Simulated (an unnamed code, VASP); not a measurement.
# SnS2 in two plane-wave programs, part 3 of 3

One calculation is typed for both programs; each brings its own data sets. How far apart do they land? The cell is taken from a series of runs on this material, whose earlier steps may have relaxed, scaled, displaced or heated it; both programs get it as it stands.

VASP 6.6.1 and the unnamed code.

So far: Set-up; VASP: zone-centre phonons, PBE, pair 1; the unnamed code: zone-centre phonons, PBE, pair 1; Differences; VASP: zone-centre phonons, PBE, pair 2; the unnamed code: zone-centre phonons, PBE, pair 2.

## Step 8: unnamed code: zone-centre phonons, PBE, pair 3

Level of this step: the unnamed code beside VASP: Kohn-Sham DFT, plane waves, PBE (unnamed code).

Second derivatives magnify differences that forces hide, and they need a tight electronic threshold.

The cell is taken from a series of runs on this material, whose earlier steps may have relaxed, scaled, displaced or heated it; both programs get it as it stands.

Contents of input.yaml:

```yaml
crystal:
  lattice:
    - [3.7231240474, 0.0, 0.0]
    - [-1.8615620237, 3.1304077733, 0.0]
    - [0.0, 0.0, 30.0]
  atoms:
    - { symbol: Sn, position: [0.332901998, 0.665803996, 0.3333333333] }
    - { symbol: S, position: [0.6668823343, 0.3337646687, 0.3870525788] }
    - { symbol: S, position: [0.6668823343, 0.3337646687, 0.2796140879] }
  periodic: [true, true, false]
kpoints:
  mp_grid: { grid: [9, 9, 1] }
hamiltonian:
  xc: pbe
  pseudopotentials: { kind: paw, paw: { folder: soft_1 } }
scf:
  occupations: { method: fixed }
output:
  eigenvalues: true
phonons:
  method: dfpt
```

Command:

```bash
$ dft run input.yaml --threads 4 --pin off --max-ram 16384MiB --backend cpu --events-out ev --progress --plain --runs-dir out
```

Numbers of over 12 decimals in the logs are rounded to 6 here.

Output:

```text
[...]
Crystal: 3 atoms, lattice volume = 349.647 Å³
Basis set: ecut = 420 eV, 6813 PW (Γ), exchange–correlation on 50×50×432 points (8 copies of the dense FFT grid, shifted against one another)
Bands: 17, of which v1, the nominal top of the filled ones, is band 13 counted from 1 (12 counted from 0)
Symmetry: 4 space group operations
k-points: 25 of 81 (irreducible under 2 space group operations, time reversal used)
[...]
k-point 2: bands = [... 9 lower, -8.4365, -8.1155, -7.2240, -6.8835, -4.8509, -2.7151, -1.0956, -1.0219]
  k-point 24: bands = [... 9 lower, -9.6494, -9.5797, -7.7572, -6.8043, -4.7248, -2.8224, -0.8759, -0.2191]
[...]
ASR residual: 6.270e-5 → 0.000e0 eV/Å²; symmetrization residual: 6.744e-6 eV/Å²
  ASR residual per site (eV/Å²): 6.27e-5 2.46e-5 2.46e-5
  Γ frequencies (cm⁻¹): -136.60 -122.25 0.00 0.00 0.00 170.90 181.05 323.10 346.47
[...]
[key lines of the parts left out:]
SCF converged after 11 iterations
Free energy (F): -7828.674177 eV
Fermi energy:    -6.471104 eV
```

Run time: 37 s. Hardware: 4 threads of Arm Neoverse V1, shared host; peak memory 1 GiB.

## Step 9: VASP: zone-centre phonons, PBE, pair 3

The same cell, functional and mesh now go to VASP, with its own data sets.

Contents of INCAR:

```
SYSTEM = SnS2
PREC = Accurate
ENCUT = 500
EDIFF = 1E-08
NELM = 120
ISMEAR = 0
SIGMA = 0.01
LREAL = .FALSE.
ALGO = Normal
GGA = PE
NBANDS = 19
LORBIT = 11
LWAVE = .FALSE.
LCHARG = .FALSE.
ISIF = 2
IBRION = 8
LASPH = .TRUE.
GGA_COMPAT = .FALSE.
EFERMI = MIDGAP
NELMDL = -8
KPAR = 2
```

Contents of POSCAR:

```
SnS2
1.0
    3.7231240474      0.0000000000      0.0000000000
   -1.8615620237      3.1304077733      0.0000000000
    0.0000000000      0.0000000000     30.0000000000
Sn S
1 2
Direct
    0.3329019980      0.6658039960      0.3333333333
    0.6668823344      0.3337646687      0.3870525787
    0.6668823344      0.3337646687      0.2796140878
```

Contents of KPOINTS:

```
Automatic mesh
0
Gamma
9 9 1
0 0 0
```

Potentials, in the order of the species: Sn_d and S (PBE family, release 64).

Command:

```bash
$ mpirun -np 2 vasp_std
```

Output:

```text
[... set-up lines as in an earlier step ...]
 entering main loop
       N       E                     dE             d eps       ncg     rms          rms(c)
DAV:   1     0.178405177303E+03    0.17841E+03   -0.10446E+04  1150   0.101E+03
DAV:   2     0.103015618654E+02   -0.16810E+03   -0.16460E+03  1306   0.218E+02
DAV:   3    -0.122301923552E+02   -0.22532E+02   -0.22443E+02  1171   0.907E+01
DAV:   4    -0.129651601704E+02   -0.73497E+00   -0.73348E+00  1359   0.200E+01
[...]
DAV:  26    -0.123287008765E+02   -0.36885E-07   -0.19222E-10  1014   0.704E-05    0.761E-05
DAV:  27    -0.123287008920E+02   -0.15503E-07    0.82886E-11   902   0.510E-05    0.119E-05
DAV:  28    -0.123287008964E+02   -0.43710E-08    0.26256E-10   834   0.264E-05
   1 F= -.12328701E+02 E0= -.12328701E+02  d E =0.000000E+00
 Linear response reoptimize wavefunctions to high precision
DAV:   1    -0.123287009005E+02   -0.40941E-08    0.26229E-10   764   0.234E-05
DAV:   2    -0.123287009005E+02    0.72760E-11    0.28095E-10   714   0.101E-05
 Linear response DOF=           6
 Linear response progress:
[...]
RMM:  12    -0.101008797791E+00   -0.20247E-07    0.38610E-07  2043   0.217E-05    0.646E-06
RMM:  13    -0.101008820128E+00   -0.22337E-07    0.30752E-09  2067   0.104E-05    0.152E-06
RMM:  14    -0.101008817538E+00    0.25904E-08    0.13621E-08  1899   0.837E-06    0.187E-06
 first order change of Fermi-energy   0.27388E-01
 force on displaced ion       2 direction 2 :   0.000  -0.341  -0.205
 Linear response progress:
  Degree of freedom:   6/  6
       N       E                     dE             d eps       ncg     rms          rms(c)
RMM:   1    -0.143119995193E+00   -0.14312E+00    0.41835E-03  2146   0.187E+00
RMM:   2    -0.140235795703E+00    0.28842E-02   -0.48370E-03  1811   0.381E-01    0.177E-01
RMM:   3    -0.140009295211E+00    0.22650E-03   -0.49661E-04  1879   0.124E-01    0.802E-02
RMM:   4    -0.139968826863E+00    0.40468E-04   -0.13941E-04  1920   0.624E-02    0.431E-02
[...]
RMM:  17    -0.140001024213E+00    0.18149E-08   -0.15425E-07  1908   0.260E-05    0.282E-06
RMM:  18    -0.140001036099E+00   -0.11887E-07    0.40369E-09  1902   0.212E-05    0.246E-06
RMM:  19    -0.140001041914E+00   -0.58143E-08   -0.22932E-08  1945   0.151E-05    0.728E-07
 first order change of Fermi-energy   0.32985E+00
 force on displaced ion       2 direction 3 :   0.000  -0.218 -11.057
 Linear response finished
```

Hardware: 2 MPI ranks of Intel Xeon 6975P-C (Granite Rapids), shared host.

OUTCAR, selected parts (step 9):

```text
  Total       -1.8053119     -0.4848973     -0.0544338      0.0000000      0.0000000      0.0000000
  in kB       -8.2724311     -2.2219315     -0.2494303      0.0000000      0.0000000      0.0000000
  external PRESSURE =      -3.5812643 kB  Pullay stress =       0.0000000 kB

 POSITION                                       TOTAL-FORCE (eV/Angst)
 -----------------------------------------------------------------------------------
     -0.00000      2.08424     10.00000         0.000000      0.001187      0.000000
      1.86156      1.04482     11.61158         0.000000     -0.000594     -0.008875
      1.86156      1.04482      8.38842         0.000000     -0.000594      0.008875
 -----------------------------------------------------------------------------------
    total drift:                               -0.000000     -0.000173      0.000009

[... 1 part as in an earlier step ...]

[... 1 further part left out ...]
```

## Step 10: Side by side

The two programs side by side:

| quantity | unnamed code | VASP | difference |
| --- | --- | --- | --- |
| optical mode 1 (imaginary, printed as negative) (cm⁻¹) | -136.6 | -138.7 | +2.1 |
| optical mode 2 (imaginary, printed as negative) (cm⁻¹) | -122.2 | -123.9 | +1.7 |
| optical mode 3 (cm⁻¹) | 170.9 | 169.7 | +0.71 % |
| optical mode 4 (cm⁻¹) | 181.1 | 180.1 | +0.54 % |
| optical mode 5 (cm⁻¹) | 323.1 | 323.1 | +0.01 % |
| optical mode 6 (cm⁻¹) | 346.5 | 346.1 | +0.10 % |

Modes are paired by rising frequency, not by their patterns, so a pair may set unlike modes beside each other; they are those without the splitting of longitudinal modes. Where the cell holds vacuum, a pressure given here is an average over it and none of the material.

## Step 11: Results

```yaml
r_m_s_difference_of_the_optical_zone_centre_modes_each_program_s_sorted_by_frequency_zone_centre_phonons_pbe_pair_1: 1.2 cm⁻¹
difference_in_optical_mode_3_zone_centre_phonons_pbe_pair_1: +0.7 %
r_m_s_difference_of_the_optical_zone_centre_modes_each_program_s_sorted_by_frequency_zone_centre_phonons_pbe_pair_2: 1.2 cm⁻¹
difference_in_optical_mode_3_zone_centre_phonons_pbe_pair_2: +0.6 %
r_m_s_difference_of_the_optical_zone_centre_modes_each_program_s_sorted_by_frequency_zone_centre_phonons_pbe_pair_3: 1.3 cm⁻¹
difference_in_optical_mode_3_zone_centre_phonons_pbe_pair_3: +0.7 %
```

In words: The r.m.s. difference of the optical zone-centre modes, each program's sorted by frequency is 1.2 cm⁻¹ (zone-centre phonons, PBE, pair 1). Among the rows given in per cent, the largest difference of the zone-centre phonons, PBE, pair 1 pair is in optical mode 3, +0.7 %. Among the rows given in per cent, the largest difference of the zone-centre phonons, PBE, pair 2 pair is in optical mode 3, +0.6 %. Among the rows given in per cent, the largest difference of the zone-centre phonons, PBE, pair 3 pair is in optical mode 3, +0.7 %. 1 further pair of this series is not shown here. How closely two codes agree says nothing of how well the functional describes the real material.

[Lines on the potential files, build, host, timing and source positions are cut from VASP's logs without a mark.]

[Logs are printed without paths, hosts, clocks, repeated set-up lines and the standing remarks that a program may print on its own settings, such as how far it seeks lower states.]

[Hosts, paths, dates, database ids (printed as entryN), source tags and the programs' standing remarks are cut or masked in the printed files.]

[VASP runs that did not converge can be left out without a line of their own.]
